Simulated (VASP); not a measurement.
# Au2S (P4/mmm) in VASP: further runs

The runs below take Au2S through single point, relaxation of cell and atoms, with PBE.

Program: VASP 6.6.1. These are calculated values, not measurements. Logs are shortened: lines on timing, memory, paths and dates and some standing lists are left out, and cuts for length are marked.

## Step 1: The cell of the first run

Symmetry: P4/mmm, No. 123, tetragonal system. Conventional cell: a = 3.636 Å, b = 3.636 Å, c = 4.842 Å, α = 90.00°, β = 90.00°, γ = 90.00°. S (site symmetry 4/mmm) has 6 Au at 2.42 to 2.57 Å within 3.2 Å. Within 3.2 Å of Au (site symmetry 4/mmm) lie 2 S at 2.42 Å. Within 3.7 Å of Au (site symmetry 4/mmm) lie 4 S at 2.57 Å and 12 Au at 3.53 to 3.64 Å.

## Step 2: Single point, PBE (atoms taken out)

File INCAR:

```
SYSTEM = Au2S
PREC = Accurate ; ENCUT = 520
EDIFF = 1E-6 ; ISMEAR = 0
SIGMA = 0.1 ; LREAL = .False.
LASPH = .True. ; NELM = 100
ALGO = Normal ; ISIF = 2
LWAVE = .False. ; LCHARG = .True.
GGA = PE ; LELF = .True.
LVHAR = .True. ; NBANDS = 21
```

File KPOINTS:

```
Automatic mesh
0
Gamma
  6 6 4
  0 0 0
```

File POSCAR:

```
Au2S
1.0
    3.6355215386      0.0000000000      0.0000000000
    0.0000000000      3.6355215386      0.0000000000
    0.0000000000      0.0000000000      4.8415063279
S Au
1 2
Direct
    0.0000000000      0.0000000000      0.5000000000
    0.0000000000      0.0000000000      0.0000000000
    0.5000000000      0.5000000000      0.5000000000
```

Potentials or basis: VASP PAW PBE potentials, release 64 (S, Au).

On the command line:

```console
> cat potpaw_PBE.64/S/POTCAR potpaw_PBE.64/Au/POTCAR > POTCAR
> mpirun -np 1 vasp_std > vasp.out
```

OUTCAR:

```text
SYSTEM = Au2S
   PREC = Accurate
   ENCUT = 520
   EDIFF = 1E-6
   ISMEAR = 0
   LREAL = .False.
   LASPH = .True.
   NELM = 100
   ISIF = 2
   GGA = PE

 ion  position               nearest neighbor table
   1  0.000  0.000  0.500-   2 2.42   2 2.42   3 2.57   3 2.57   3 2.57   3 2.57
   2  0.000  0.000  0.000-   1 2.42   1 2.42   3 3.53   3 3.53   3 3.53   3 3.53   3 3.53   3 3.53
                             3 3.53   3 3.53
   3  0.500  0.500  0.500-   1 2.57   1 2.57   1 2.57   1 2.57   2 3.53   2 3.53   2 3.53   2 3.53
                             2 3.53   2 3.53   2 3.53   2 3.53

  LATTYP: Found a simple tetragonal cell.
 ALAT       =     3.6355215386
 C/A-ratio  =     1.3317226364

  Lattice vectors:

 A1 = (   3.6355215386,   0.0000000000,   0.0000000000)
 A2 = (   0.0000000000,   3.6355215386,   0.0000000000)
 A3 = (   0.0000000000,   0.0000000000,   4.8415063279)

Analysis of symmetry for initial positions (statically):
=====================================================================
 Subroutine PRICEL returns:
 Original cell was already a primitive cell.

 Routine SETGRP: Setting up the symmetry group for a
 simple tetragonal supercell.

 Subroutine GETGRP returns: Found 16 space group operations
 (whereof 16 operations were pure point group operations)
 out of a pool of 16 trial point group operations.

The static configuration has the point symmetry D_4h.

Analysis of symmetry for dynamics (positions and initial velocities):
=====================================================================
 Subroutine PRICEL returns:
 Original cell was already a primitive cell.

 Routine SETGRP: Setting up the symmetry group for a
 simple tetragonal supercell.

 Subroutine GETGRP returns: Found 16 space group operations
 (whereof 16 operations were pure point group operations)
 out of a pool of 16 trial point group operations.

The dynamic configuration has the point symmetry D_4h.

 Subroutine INISYM returns: Found 16 space group operations
 (whereof 16 operations are pure point group operations),
 and found     1 'primitive' translations

----------------------------------------------------------------------------------------

                                     Primitive cell

  volume of cell :      63.9903

  direct lattice vectors                    reciprocal lattice vectors
     3.635521539  0.000000000  0.000000000     0.275063698  0.000000000  0.000000000
     0.000000000  3.635521539  0.000000000     0.000000000  0.275063698  0.000000000
[... 88 lines left out ...]
   LREAL  =      F    real-space projection
   EDIFFG = 0.1E-04   stopping-criterion for IOM
   NSW    =      0    number of steps for IOM
   IBRION =     -1    ionic relax: 0-MD 1-quasi-New 2-CG
   NFREE  =      0    steps in history (QN), initial steepest desc. (CG)
   ISIF   =      2    stress and relaxation
   ISYM   =      2    0-nonsym 1-usesym 2-fastsym
   POTIM  = 0.5000    time-step for ionic-motion
   TEBEG  =    0.0;   TEEND  =   0.0 temperature during run
   PSTRESS=    0.0 pullay stress
   NELECT =      28.0000    total number of electrons
   NUPDOWN=      -1.0000    fix difference up-down
   EMIN   =  10.00;   EMAX   =-10.00  energy-range for DOS
   EFERMI =   0.00;   METHOD = LEGACY
   ISMEAR =     0;   SIGMA  =   0.10  broadening in eV -4-tet -1-fermi 0-gaus
   EFERMI_NEDOS =   21; number of points for ismear=-14 and -15
   IALGO  =     38    algorithm
   IMIX   =      4    mixing-type and parameters
     AMIX     =   0.40;   BMIX     =  1.00
     AMIX_MAG =   1.60;   BMIX_MAG =  1.00
  volume/ion in A,a.u.               =      21.33       143.94
  Fermi-wavevector in a.u.,A,eV,Ry     =   1.242862  2.348668 21.016995  1.544706
  Thomas-Fermi vector in A             =   2.377198
   LORBIT       =      0    0 simple, 1 ext, 2 COOP (PROOUT), +10 PAW based schemes
   GGA     = PE    functional components
   LHFCALC =     F    Hartree Fock is set to
   AEXX    =    0.0000 exact exchange contribution
   IVDW    =     0    specifies the selected vdW correction
   LEPSILON=     F    determine dielectric tensor
   LRPA    =     F    only Hartree local field effects (RPA)
 non-spin polarized calculation
 Gauss-broadening in eV      SIGMA  =   0.10
  energy-cutoff  :      520.00
  volume of cell :       63.99
 maximum number of plane-waves:      1744
 NGX is ok and might be reduce to    28
   NGX = 13   NGY = 13   NGZ = 19

 number of electron      27.9999996 magnetization

 Free energy of the ion-electron system (eV)
  ---------------------------------------------------
  ext. energy  EPLUGINS =         0.00000000
  ---------------------------------------------------
  free energy    TOTEN  =        -9.64431599 eV

  energy without entropy =       -9.63727121  energy(sigma->0) =       -9.64079360

 E-fermi :   6.0212     XC(G=0): -10.5840

 val. band max:        6.0161280958   @ k =   0.3333   0.0000   0.0000
 cond. band min:       6.0220270561   @ k =   0.5000   0.1667   0.0000
 fundamental gap:      0.0058989603
 Fermi energy:         6.0212161352

 k-point     1 :       0.0000    0.0000    0.0000
  band No.  band energies     occupation
      1      -9.0976      2.00000
      2       0.9275      2.00000
      3       1.0906      2.00000
      4       1.0982      2.00000
      5       1.6088      2.00000
      6       1.8191      2.00000
[... 565 lines left out ...]
     20      13.4470      0.00000
     21      13.8065      0.00000

 [... further k-points ...]

------------------------ aborting loop because EDIFF is reached ----------------------------------------

  FORCE on cell =-STRESS in cart. coord.  units (eV):
  Direction    XX          YY          ZZ          XY          YZ          ZX
  --------------------------------------------------------------------------------------
  -------------------------------------------------------------------------------------
  Total       -0.0492635     -0.0492635     -0.0191705      0.0000000      0.0000000      0.0000000
  in kB       -1.2334518     -1.2334518     -0.4799886      0.0000000      0.0000000      0.0000000
  external PRESSURE =      -0.9822974 kB  Pullay stress =       0.0000000 kB

 VOLUME and BASIS-vectors are now :
 -----------------------------------------------------------------------------
  energy-cutoff  :      520.00
  volume of cell :       63.99
      direct lattice vectors                 reciprocal lattice vectors
     3.635521539  0.000000000  0.000000000     0.275063698  0.000000000  0.000000000
     0.000000000  3.635521539  0.000000000     0.000000000  0.275063698  0.000000000
     0.000000000  0.000000000  4.841506328     0.000000000  0.000000000  0.206547288

 POSITION                                       TOTAL-FORCE (eV/Angst)
 -----------------------------------------------------------------------------------
      0.00000      0.00000      2.42075         0.000000      0.000000      0.000000
      0.00000      0.00000      0.00000         0.000000      0.000000      0.000000
      1.81776      1.81776      2.42075         0.000000      0.000000      0.000000
 -----------------------------------------------------------------------------------
    total drift:                                0.000000      0.000000      0.000000

  FREE ENERGIE OF THE ION-ELECTRON SYSTEM (eV)
  ---------------------------------------------------
  free  energy   TOTEN  =        -9.6443159917 eV

  energy  without entropy=       -9.6372712123  energy(sigma->0) =       -9.64079360
```

stdout:

```text
POSCAR found type information on POSCAR S Au
 POSCAR found :  2 types and       3 ions
 scaLAPACK will be used
 LDA part: xc-table for (Slater+PW92), standard interpolation
 POSCAR, INCAR and KPOINTS ok, starting setup
 FFT: planning ... GRIDC
 FFT: planning ... GRID_SOFT
 FFT: planning ... GRID
 WAVECAR not read
 entering main loop
```

Wall time 13 s (1 thread of AMD EPYC 9R45 (Zen 5), shared host); peak memory 0.16 GiB.

What came out:

| Property | Result |
| --- | --- |
| Free energy | -9.6443 eV |
| Pressure | -0.1 GPa |
| Band gap on the k mesh | zero (bands 14 and 15 overlap by 2.38 eV) |

Stress tensor (GPa, compression positive):
```
-0.12  0.00  0.00
 0.00 -0.12  0.00
 0.00  0.00 -0.05
```

Caveat: the cell differs from its parent crystal (atoms taken out); spin-orbit coupling is left out, which moves the levels of the heavy elements.

## Step 3: Relaxation of cell and atoms, PBE (atoms taken out)

File INCAR:

```
SYSTEM = Au2S
PREC = Accurate
ENCUT = 600
EDIFF = 1E-7
ISMEAR = 0
SIGMA = 0.1
LREAL = .False.
LASPH = .True.
NELM = 100
ALGO = Normal
ISIF = 3
LWAVE = .False.
LCHARG = .False.
GGA = PE
IBRION = 2
NSW = 90
EDIFFG = -0.04
```

File KPOINTS:

```
regular mesh
0
Gamma
  6 6 4
  0 0 0
```

File POSCAR:

```
Au2S
1.0
    3.4619948000      0.0000000000      0.0000000000
    0.0000000000      3.4619948000      0.0000000000
    0.0000000000      0.0000000000      4.8960000000
S Au
1 2
Direct
    0.0000000000      0.0000000000      0.5000000000
    0.0000000000      0.0000000000      0.0000000000
    0.5000000000      0.5000000000      0.5000000000
```

Potentials or basis: VASP PAW PBE potentials, release 64 (S, Au).

On the command line:

```console
> cat potpaw_PBE.64/S/POTCAR potpaw_PBE.64/Au/POTCAR > POTCAR
> mpirun -np 1 vasp_std > vasp.out
```

Wall time 41 s (1 thread of AMD EPYC 9R45 (Zen 5), shared host); peak memory 0.17 GiB.

It converged, with:

```yaml
Free_energy: -9.6430 eV
Relaxed_volume: 21.26 Å³/atom
Relaxed_cell: a = 3.628 Å, b = 3.628 Å, c = 4.846 Å, α = 90.00°, β = 90.00°, γ = 90.00°
Space_group_after_relaxing_to_0.1_Å: P4/mmm (No. 123)
Energy_gained_by_relaxing: 55.4 meV/atom
Ionic_steps: 4
Pressure_after_relaxing: 0.1 GPa
Band_gap_on_the_k_mesh: zero (bands 14 and 15 overlap by 2.42 eV)
```

Stress tensor (GPa, compression positive):
```
 0.21  0.00  0.00
 0.00  0.21  0.00
 0.00  0.00 -0.04
```

Step by step:
| step | energy change (eV) | largest force (eV/Å) | pressure (GPa) | volume (Å³) |
| --- | --- | --- | --- | --- |
| 1 | 0.0000 | 0.0000 | 7.53 | 58.68 |
| 2 | -0.1358 | 0.0000 | -2.85 | 66.79 |
| 3 | -0.1548 | 0.0000 | -0.78 | 64.37 |
| 4 | -0.1663 | 0.0000 | 0.13 | 63.79 |

Final structure:
```
S Au
1.0
     3.62816    0.00000    0.00000
     0.00000    3.62816    0.00000
     0.00000    0.00000    4.84607
S Au
1 2
Direct
  0.00000 0.00000 0.50000
  0.00000 0.00000 0.00000
  0.50000 0.50000 0.50000
```

Levels at points of the mesh, in eV from the Fermi level:
```csv
k point,band 11,band 12,band 13,band 14,band 15,band 16,band 17,band 18
"(0.00, 0.00, 0.00)",-3.30,-2.96,-2.96,-2.78,-0.77,0.91,5.77,8.71
"(0.50, 0.00, 0.00)",-3.14,-2.94,-2.18,-0.22,1.09,3.36,4.83,5.03
"(0.50, 0.50, 0.00)",-2.91,-2.91,-2.54,-1.99,-0.60,1.63,4.21,4.21
"(0.00, 0.00, 0.50)",-3.60,-2.83,-1.64,-1.64,-0.31,4.18,7.15,7.62
"(0.50, 0.00, 0.50)",-2.77,-1.99,-1.40,-0.23,1.51,4.15,5.37,5.65
"(0.50, 0.50, 0.50)",-2.54,-2.43,-2.43,-1.15,-1.14,3.44,3.44,5.36
```

Caveat: the cell differs from its parent crystal (atoms taken out); spin-orbit coupling is left out, which moves the levels of the heavy elements.

The gap in the log of VASP goes by the Fermi energy; the results here count the filled bands.